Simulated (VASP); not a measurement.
These are SCAN meta-GGA, VASP's PBE PAW potentials (set 64) (plane waves; VASP 6.6.1) values and carry that method's errors.

A VASP calculation is set up with these files.

POSCAR:
```
Be atom
1
   12.0000000000     0.0000000000     0.0000000000
    0.0000000000    12.5000000000     0.0000000000
    0.0000000000     0.0000000000    13.0000000000
Be
1
Direct
  0.0000000000   0.0000000000   0.0000000000
```

**INCAR**
```
SYSTEM  =  Be atom
PREC  =  Normal; ENCUT  =  520; LREAL  =  .False.
LASPH  =  .True.; ISYM  =  0
EDIFF  =  1E-6; NELM  =  200; ALGO  =  All
LMIXTAU  =  .True.
ISMEAR  =  0; SIGMA  =  0.01
METAGGA  =  SCAN
ISPIN  =  2; MAGMOM  =  0; NUPDOWN  =  0
LWAVE  =  .False.; LCHARG  =  .False.; LORBIT  =  10
```

KPOINTS:
```
Automatic mesh
0
Gamma
1 1 1
0 0 0
```

POTCAR, in this order: Be (PBE.64 set). Program: vasp_gam. Read from the step before: WAVECAR.

The resulting files:

### OSZICAR
```
       N       E                     dE             d eps       ncg     rms           ort
SDA:   1    -0.567103835987E+00   -0.56710E+00    0.00000E+00     5   0.119E-01   0.000E+00
CGA:   2    -0.570819711864E+00   -0.37159E-02   -0.35566E-02     5   0.673E-03   0.149E-02
SDA:   3    -0.571013148360E+00   -0.19344E-03   -0.18302E-03     5   0.156E-03   0.315E-03
SDA:   4    -0.571044327403E+00   -0.31179E-04   -0.31980E-04     5   0.641E-04   0.975E-04
SDA:   5    -0.571051907504E+00   -0.75801E-05   -0.10142E-04     5   0.357E-04   0.474E-04
SDA:   6    -0.571054336922E+00   -0.24294E-05   -0.46324E-05     5   0.230E-04   0.284E-04
SDA:   7    -0.571055128090E+00   -0.79117E-06   -0.25157E-05     5   0.161E-04   0.191E-04
SDA:   8    -0.571055327287E+00   -0.19920E-06   -0.15237E-05     5   0.120E-04   0.139E-04
   1 F= -.57105533E+00 E0= -.57105533E+00  d E =-.705165E-15  mag=     0.0000
```

### OUTCAR
```
------------------------ aborting loop because EDIFF is reached ----------------------------------------
  FORCE on cell =-STRESS in cart. coord.  units (eV):
  Direction    XX          YY          ZZ          XY          YZ          ZX
  --------------------------------------------------------------------------------------
  Total       -0.0062510      0.0084932      0.0030665     -0.0000002      0.0000028      0.0000012
  in kB       -0.0051360      0.0069783      0.0025195     -0.0000002      0.0000023      0.0000010
  external PRESSURE =       0.0014539 kB  Pullay stress =       0.0000000 kB
  volume of cell :     1950.00
      direct lattice vectors                 reciprocal lattice vectors
    12.000000000  0.000000000  0.000000000     0.083333333  0.000000000  0.000000000
     0.000000000 12.500000000  0.000000000     0.000000000  0.080000000  0.000000000
     0.000000000  0.000000000 13.000000000     0.000000000  0.000000000  0.076923077
 POSITION                                       TOTAL-FORCE (eV/Angst)
 -----------------------------------------------------------------------------------
      0.00000      0.00000      0.00000         0.000000     -0.000000      0.000000
 -----------------------------------------------------------------------------------
    total drift:                                0.000000     -0.000000      0.000000
  FREE ENERGIE OF THE ION-ELECTRON SYSTEM (eV)
  ---------------------------------------------------
  free  energy   TOTEN  =        -0.5710553273 eV

  energy  without entropy=       -0.5710553273  energy(sigma->0) =       -0.57105533

 total charge

# of ion       s       p       d       tot
------------------------------------------
    1        0.666   0.000   0.000   0.666

 magnetization (x)

# of ion       s       p       d       tot
------------------------------------------
    1       -0.000   0.000   0.000  -0.000
```
(Selected blocks of OUTCAR.)

**OUTCAR**
```
 val. band max:       -5.6937423689   @ k =   0.0000   0.0000   0.0000

 cond. band min:      -1.7413602075   @ k =   0.0000   0.0000   0.0000


 Fermi energy:        -5.6031535101

 spin component 1

 k-point     1 :       0.0000    0.0000    0.0000
  band No.  band energies     occupation
      1      -5.6937      1.00000
      2      -1.7414      0.00000
      3      -1.7396      0.00000
      4      -1.7353      0.00000
      5       0.3682      0.00000

 Fermi energy:        -5.6031535101

 spin component 2

 k-point     1 :       0.0000    0.0000    0.0000
  band No.  band energies     occupation
      1      -5.6937      1.00000
      2      -1.7414      0.00000
      3      -1.7396      0.00000
      4      -1.7353      0.00000
      5       0.3682      0.00000
```

The atom is in its closed-shell singlet ground state, with both valence electrons in 2s.

The cell is a free atom in a box.
